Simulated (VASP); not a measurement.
# HfS2 in VASP: notebook

One slab, HfS2, is run at these levels: PBE+D3(BJ); tasks: single point.

All numbers are computed with VASP 6.6.1; they aren't measurements. Logs are shortened: lines on timing, memory, paths and dates and some standing lists are left out, and cuts for length are marked.

## 1. The cell of the first run

The cell holds a slab with vacuum, 6 atoms: a = 3.513 Å, b = 3.513 Å, c = 23.780 Å, α = 90.00°, β = 90.00°, γ = 120.00°.

The cell was built by a generator and needn't be a form met in nature.

## 2. Single point, PBE+D3(BJ) (upper layer slid by (0/6, 2/6) of the cell)

INCAR

```
SYSTEM = HfS2
PREC     = Accurate       ! precision mode
ENCUT    = 520            ! plane-wave cutoff, eV
EDIFF    = 1E-6           ! SCF threshold, eV
ISMEAR   = 0              ! smearing method
SIGMA    = 0.05           ! smearing width, eV
LREAL    = .FALSE.        ! projectors in reciprocal space
LASPH    = .TRUE.         ! aspherical terms in the spheres
NELM     = 100            ! most SCF steps
ALGO     = Fast           ! electronic algorithm
ISIF     = 2              ! what is computed and relaxed
LWAVE    = .FALSE.        ! write WAVECAR
LCHARG   = .FALSE.        ! write CHGCAR
LDIPOL   = .TRUE.       
IDIPOL   = 3            
DIPOL    = 0.5 0.5 0.390
GGA      = PE             ! functional
IVDW     = 12             ! dispersion correction
NBANDS   = 31             ! bands
```

KPOINTS

```
regular mesh
0
G
  9 9 1
  0 0 0
```

POSCAR

```
HfS2
1.0
    3.5127963112      0.0000000000      0.0000000000
   -1.7563981556      3.0421708439      0.0000000000
    0.0000000000      0.0000000000     23.7798859898
Hf S
2 4
Direct
    0.0000000000      0.0000000000      0.2552565433
    0.6666666667      1.6666666667      0.5256507326
    0.3333333333      0.6666666667      0.3212775283
    0.3333333333      0.6666666667      0.1892355582
    0.3333333333      1.0000000000      0.5916717177
    0.3333333333      1.0000000000      0.4596297476
```

Potentials or basis: VASP PAW PBE potentials, release 64 (Hf_pv, S).

Launch:

```console
cat potpaw_PBE.64/Hf_pv/POTCAR potpaw_PBE.64/S/POTCAR > POTCAR
mpirun -np 1 vasp_std > vasp.out
```

OUTCAR:

```text
SYSTEM = HfS2
   PREC = Accurate
   ENCUT = 520
   EDIFF = 1E-6
   ISMEAR = 0
   LREAL = .FALSE.
   LASPH = .TRUE.
   NELM = 100
   ISIF = 2
   GGA = PE
   IVDW = 12
 IVDW          = 12

 ion  position               nearest neighbor table
   1  0.000  0.000  0.255-   3 2.56   3 2.56   3 2.56   4 2.56   4 2.56   4 2.56
   2  0.667  0.667  0.526-   6 2.56   6 2.56   6 2.56   5 2.56   5 2.56   5 2.56
   3  0.333  0.667  0.321-   1 2.56   1 2.56   1 2.56
   4  0.333  0.667  0.189-   1 2.56   1 2.56   1 2.56
   5  0.333  0.000  0.592-   2 2.56   2 2.56   2 2.56
   6  0.333  0.000  0.460-   2 2.56   2 2.56   2 2.56

  LATTYP: Found a hexagonal cell.
 ALAT       =     3.5127963112
 C/A-ratio  =     6.7695032342

  Lattice vectors:

 A1 = (   3.5127963112,   0.0000000000,   0.0000000000)
 A2 = (  -1.7563981556,   3.0421708439,   0.0000000000)
 A3 = (   0.0000000000,   0.0000000000,  23.7798859898)

Analysis of symmetry for initial positions (statically):
=====================================================================
 Subroutine PRICEL returns:
 Original cell was already a primitive cell.

 Routine SETGRP: Setting up the symmetry group for a
 hexagonal supercell.

 Subroutine GETGRP returns: Found  2 space group operations
 (whereof  1 operations were pure point group operations)
 out of a pool of 24 trial point group operations.

The static configuration has the point symmetry C_1 .
 The point group associated with its full space group is S_2 .

Analysis of symmetry for dynamics (positions and initial velocities):
=====================================================================
 Subroutine PRICEL returns:
 Original cell was already a primitive cell.

 Routine SETGRP: Setting up the symmetry group for a
 hexagonal supercell.

 Subroutine GETGRP returns: Found  2 space group operations
 (whereof  1 operations were pure point group operations)
 out of a pool of 24 trial point group operations.

The dynamic configuration has the point symmetry C_1 .
 The point group associated with its full space group is S_2 .

 Subroutine INISYM returns: Found  2 space group operations
 (whereof  1 operations are pure point group operations),
 and found     1 'primitive' translations

----------------------------------------------------------------------------------------

                                     Primitive cell

  volume of cell :     254.1244

  direct lattice vectors                    reciprocal lattice vectors
     3.512796311  0.000000000  0.000000000     0.284673494  0.164356318  0.000000000
    -1.756398156  3.042170844  0.000000000     0.000000000  0.328712637  0.000000000
     0.000000000  0.000000000 23.779885990     0.000000000  0.000000000  0.042052346

  length of vectors
     3.512796311  3.512796311 23.779885990     0.328712637  0.328712637  0.042052346

  position of ions in fractional coordinates (direct lattice)
     0.000000000  0.000000000  0.255256543
     0.666666667  0.666666667  0.525650733
     0.333333333  0.666666667  0.321277528
     0.333333333  0.666666667  0.189235558
     0.333333333  0.000000000  0.591671718
     0.333333333  0.000000000  0.459629748

  ion indices of the primitive-cell ions
   primitive index   ion index
                 1           1
                 2           2
                 3           3
                 4           4
                 5           5
                 6           6

----------------------------------------------------------------------------------------

 KPOINTS: regular mesh

Automatic generation of k-mesh.
 Grid dimensions read from file:
 generate k-points for:    9    9    1

 Generating k-lattice:

  Cartesian coordinates                     Fractional coordinates (reciprocal lattice)
     0.031630388  0.018261813  0.000000000     0.111111111  0.000000000  0.000000000
     0.000000000  0.036523626  0.000000000     0.000000000  0.111111111  0.000000000
     0.000000000  0.000000000  0.042052346     0.000000000  0.000000000  1.000000000

  Length of vectors
     0.036523626  0.036523626  0.042052346

  Shift w.r.t. Gamma in fractional coordinates (k-lattice)
     0.000000000  0.000000000  0.000000000

 Subroutine IBZKPT returns following result:
 ===========================================

 Found     41 irreducible k-points:

 Following reciprocal coordinates:
            Coordinates               Weight
  0.000000  0.000000  0.000000      1.000000
  0.111111  0.000000  0.000000      2.000000
  0.000000  0.111111  0.000000      2.000000
 -0.111111  0.111111  0.000000      2.000000
  0.222222 -0.000000  0.000000      2.000000
  0.000000  0.222222  0.000000      2.000000
[... 16 lines left out ...]
  0.333333  0.111111  0.000000      2.000000
 -0.111111  0.444444  0.000000      2.000000
 [... further k-points ...]
   k-points           NKPTS =     41   k-points in BZ     NKDIM =     41   number of bands    NBANDS=     31
   number of dos      NEDOS =    301   number of ions     NIONS =      6
   total plane-waves  NPLWV = 141120
   dimension x,y,z NGX =    28 NGY =   28 NGZ =  180
   dimension x,y,z NGXF=    56 NGYF=   56 NGZF=  360
   ions per type =               2   4
   NGX,Y,Z   is equivalent  to a cutoff of  13.25, 13.25, 12.58 a.u.
   NGXF,Y,Z  is equivalent  to a cutoff of  26.50, 26.50, 25.17 a.u.
 SYSTEM =  HfS2
   PREC   = accura    normal or accurate (medium, high low for compatibility)
   ISTART =      0    job   : 0-new  1-cont  2-samecut
   ICHARG =      2    charge: 1-file 2-atom 10-const
   ISPIN  =      1    spin polarized calculation?
   LNONCOLLINEAR =      F non collinear calculations
   LSORBIT =      F    spin-orbit coupling
   LASPH  =      T    aspherical Exc in radial PAW
   ENCUT  =  520.0 eV  38.22 Ry    6.18 a.u.   6.53  6.53 44.21*2*pi/ulx,y,z
   NELM   =    100;   NELMIN=  2; NELMDL= -5     # of ELM steps
   EDIFF  = 0.1E-05   stopping-criterion for ELM
[... 8 lines left out ...]
   TEBEG  =    0.0;   TEEND  =   0.0 temperature during run
   PSTRESS=    0.0 pullay stress
   NELECT =      44.0000    total number of electrons
   NUPDOWN=      -1.0000    fix difference up-down
   EMIN   =  10.00;   EMAX   =-10.00  energy-range for DOS
   EFERMI =   0.00;   METHOD = LEGACY
   ISMEAR =     0;   SIGMA  =   0.05  broadening in eV -4-tet -1-fermi 0-gaus
   EFERMI_NEDOS =   21; number of points for ismear=-14 and -15
   IALGO  =     68    algorithm
   IMIX   =      4    mixing-type and parameters
     AMIX     =   0.40;   BMIX     =  1.00
     AMIX_MAG =   1.60;   BMIX_MAG =  1.00
  volume/ion in A,a.u.               =      42.35       285.82
  Fermi-wavevector in a.u.,A,eV,Ry     =   0.912453  1.724285 11.327797  0.832570
  Thomas-Fermi vector in A             =   2.036850
   LORBIT       =      0    0 simple, 1 ext, 2 COOP (PROOUT), +10 PAW based schemes
   GGA     = PE    functional components
   LHFCALC =     F    Hartree Fock is set to
   AEXX    =    0.0000 exact exchange contribution
   IVDW    =    12    specifies the selected vdW correction
   LEPSILON=     F    determine dielectric tensor
   LRPA    =     F    only Hartree local field effects (RPA)
 non-spin polarized calculation
 RMM-DIIS sequential band-by-band and
 Gauss-broadening in eV      SIGMA  =   0.05
  energy-cutoff  :      520.00
  volume of cell :      254.12
 maximum number of plane-waves:      6941
 NGX is ok and might be reduce to    28
   NGX = 13   NGY = 13   NGZ = 89

 dipolmoment           0.000000      0.000000      0.000066 electrons x Angstroem

 number of electron      43.9999998 magnetization

 dipolmoment           0.000000      0.000000     -0.000004 electrons x Angstroem

 Free energy of the ion-electron system (eV)
  ---------------------------------------------------
  ext. energy  EPLUGINS =         0.00000000
  ---------------------------------------------------
  free energy    TOTEN  =       -44.51384619 eV

  energy without entropy =      -44.51384619  energy(sigma->0) =      -44.51384619

 E-fermi :  -1.1863     XC(G=0):  -5.4860

 val. band max:       -1.4959296335   @ k =  -0.2222   0.1111   0.0000
 cond. band min:      -0.7233197082   @ k =  -0.4444   0.4444   0.0000
 fundamental gap:      0.7726099254
 Fermi energy:        -1.1862974416

 k-point     1 :       0.0000    0.0000    0.0000
  band No.  band energies     occupation
      1     -31.9020      2.00000
      2     -31.9019      2.00000
      3     -31.8815      2.00000
      4     -31.8815      2.00000
      5     -31.8775      2.00000
      6     -31.8775      2.00000
[... 23 lines left out ...]
     30       2.8832      0.00000
     31       3.0049      0.00000

 k-point     2 :       0.1111    0.0000    0.0000
  band No.  band energies     occupation
      1     -31.9105      2.00000
      2     -31.9105      2.00000
      3     -31.8959      2.00000
      4     -31.8959      2.00000
      5     -31.8862      2.00000
      6     -31.8862      2.00000
[... 23 lines left out ...]
     30       2.8072      0.00000
     31       3.4025      0.00000

 k-point     3 :       0.0000    0.1111    0.0000
  band No.  band energies     occupation
      1     -31.9086      2.00000
      2     -31.9086      2.00000
      3     -31.8959      2.00000
      4     -31.8959      2.00000
      5     -31.8881      2.00000
      6     -31.8881      2.00000
[... 23 lines left out ...]
     30       2.7698      0.00000
     31       2.9609      0.00000

 k-point     4 :      -0.1111    0.1111    0.0000
  band No.  band energies     occupation
      1     -31.9121      2.00000
      2     -31.9121      2.00000
      3     -31.8959      2.00000
      4     -31.8958      2.00000
      5     -31.8847      2.00000
      6     -31.8847      2.00000
[... 23 lines left out ...]
     30       2.7362      0.00000
     31       2.9778      0.00000

 k-point     5 :       0.2222   -0.0000    0.0000
  band No.  band energies     occupation
      1     -31.9873      2.00000
      2     -31.9873      2.00000
      3     -31.9040      2.00000
      4     -31.9040      2.00000
      5     -31.8806      2.00000
      6     -31.8805      2.00000
[... 23 lines left out ...]
     30       3.0939      0.00000
     31       3.6603      0.00000
[... 542 lines left out ...]
     30       3.3335      0.00000
     31       4.2236      0.00000

 k-point    22 :       0.3333   -0.1111    0.0000
  band No.  band energies     occupation
      1     -32.0376      2.00000
      2     -32.0376      2.00000
      3     -31.9253      2.00000
      4     -31.9253      2.00000
      5     -31.8688      2.00000
      6     -31.8688      2.00000
[... 23 lines left out ...]
     30       3.3241      0.00000
     31       4.2114      0.00000

 k-point    23 :       0.3333    0.1111    0.0000
  band No.  band energies     occupation
      1     -32.1007      2.00000
      2     -32.1006      2.00000
      3     -31.9491      2.00000
      4     -31.9490      2.00000
      5     -31.8543      2.00000
      6     -31.8543      2.00000
[... 23 lines left out ...]
     30       3.7816      0.00000
     31       4.4140      0.00000

 k-point    24 :      -0.1111    0.4444    0.0000
  band No.  band energies     occupation
      1     -32.0997      2.00000
      2     -32.0997      2.00000
      3     -31.9500      2.00000
      4     -31.9500      2.00000
      5     -31.8543      2.00000
      6     -31.8543      2.00000
[... 23 lines left out ...]
     30       3.7639      0.00000
     31       4.4645      0.00000

 [... further k-points ...]

------------------------ aborting loop because EDIFF is reached ----------------------------------------

 vacuum level on the upper side and lower side of the slab       (xc-potential included)        -0.177        -0.178

 Edisp (eV)   -1.65453

 E8    (eV) :    -0.7324

  FORCE on cell =-STRESS in cart. coord.  units (eV):
  Direction    XX          YY          ZZ          XY          YZ          ZX
  --------------------------------------------------------------------------------------
  -------------------------------------------------------------------------------------
  Total      -0.70548    -0.70844    -0.72923    -0.04923     0.07821    -0.00789
  in kB      -4.44786    -4.46649    -4.59760    -0.31035     0.49312    -0.04973
  external pressure =       -4.50 kB  Pullay stress =        0.00 kB

 VOLUME and BASIS-vectors are now :
 -----------------------------------------------------------------------------
  energy-cutoff  :      520.00
  volume of cell :      254.12
      direct lattice vectors                 reciprocal lattice vectors
     3.512796311  0.000000000  0.000000000     0.284673494  0.164356318  0.000000000
    -1.756398156  3.042170844  0.000000000     0.000000000  0.328712637  0.000000000
     0.000000000  0.000000000 23.779885990     0.000000000  0.000000000  0.042052346

 POSITION                                       TOTAL-FORCE (eV/Angst)
 -----------------------------------------------------------------------------------
      0.00000      0.00000      6.06997        -0.000459     -0.006869      0.050698
      1.17093      2.02811     12.49991         0.000459      0.006869     -0.050698
     -0.00000      2.02811      7.63994         0.028394     -0.049624     -0.079546
     -0.00000      2.02811      4.50000        -0.008698      0.013499      0.063190
      1.17093      0.00000     14.06989         0.008698     -0.013499     -0.063190
      1.17093      0.00000     10.92994        -0.028394      0.049624      0.079546
 -----------------------------------------------------------------------------------
    total drift:                               -0.000004     -0.000005     -0.000093

  FREE ENERGIE OF THE ION-ELECTRON SYSTEM (eV)
  ---------------------------------------------------
  free  energy   TOTEN  =       -46.1683749553 eV

  energy  without entropy=      -46.1683749553  energy(sigma->0) =      -46.16837496

 vacuum level on the upper side and lower side of the slab         4.999         4.998
```

It took 7.4 min on 1 thread of Intel Xeon Platinum 8488C (Sapphire Rapids), shared host; peak memory 0.52 GiB.

Results:

```yaml
Free_energy: -46.1684 eV
Largest_force: 0.098 eV/Å
Band_gap_on_the_k_mesh: 0.77 eV, indirect (least direct gap 1.13 eV)
Dispersion_energy_per_atom: -0.276 eV
```

Forces in eV/Å, atoms in the order of the input:
```
Hf   0.000 -0.007  0.051
Hf   0.000  0.007 -0.051
S    0.028 -0.050 -0.080
S   -0.009  0.013  0.063
S    0.009 -0.013 -0.063
S   -0.028  0.050  0.080
```

Levels at points of the mesh, in eV from the valence-band top:
```
           k point  band 20  band 21  band 22  band 23  band 24  band 25
(0.00, 0.00, 0.00)    -0.64    -0.64    -0.17     2.37     2.73     4.05
```

Caveat: spin-orbit coupling is left out, which moves the levels of the heavy elements.

## 3. Single point, PBE+D3(BJ) (upper layer slid by (3/6, 2/6) of the cell)

INCAR

```
PREC = Accurate
ENCUT = 520
EDIFF = 1E-7
ISMEAR = 0
SIGMA = 0.05
LREAL = False
LASPH = True
NELM = 100
ALGO = Fast
ISIF = 2
LWAVE = False
LCHARG = False
LDIPOL = True
IDIPOL = 3
DIPOL = 0.5 0.5 0.390
GGA = PE
IVDW = 12
NBANDS = 31
```

KPOINTS

```
Automatic mesh
0
Gamma
  9 9 1
```

POSCAR

```
HfS2
1.0
    3.5127963112      0.0000000000      0.0000000000
   -1.7563981556      3.0421708439      0.0000000000
    0.0000000000      0.0000000000     23.7798859898
Hf S
2 4
Direct
    0.0000000000      0.0000000000      0.2552565433
    1.1666666667      1.6666666667      0.5256507326
    0.3333333333      0.6666666667      0.3212775283
    0.3333333333      0.6666666667      0.1892355582
    0.8333333333      1.0000000000      0.5916717177
    0.8333333333      1.0000000000      0.4596297476
```

Potentials or basis: VASP PAW PBE potentials, release 64 (Hf_pv, S).

Launch:

```console
cat potpaw_PBE.64/Hf_pv/POTCAR potpaw_PBE.64/S/POTCAR > POTCAR
mpirun -np 1 vasp_std > vasp.out
```

Run time: 6.8 min. Hardware: 1 thread of Intel Xeon Platinum 8488C (Sapphire Rapids), shared host; peak memory 0.53 GiB.

Results (log left out):

| Property | Result |
| --- | --- |
| Free energy | -46.1807 eV |
| Largest force | 0.074 eV/Å |
| Band gap on the k mesh | 0.82 eV, indirect (least direct gap 1.21 eV) |
| Dispersion energy per atom | -0.276 eV |

Forces in eV/Å, atoms in the order of the input:
```
Hf   0.001 -0.002  0.047
Hf  -0.001  0.002 -0.047
S   -0.028 -0.016 -0.049
S    0.008  0.004  0.073
S   -0.008 -0.004 -0.073
S    0.028  0.016  0.049
```

Levels at points of the mesh, in eV from the valence-band top:
```tsv
k point	band 18	band 19	band 20	band 21	band 22	band 23	band 24	band 25	band 26	band 27
(0.00, 0.00, 0.00)	-0.61	-0.59	-0.59	-0.57	-0.13	2.45	2.75	4.10	4.15	4.16
```

Caveat: spin-orbit coupling is left out, which moves the levels of the heavy elements.
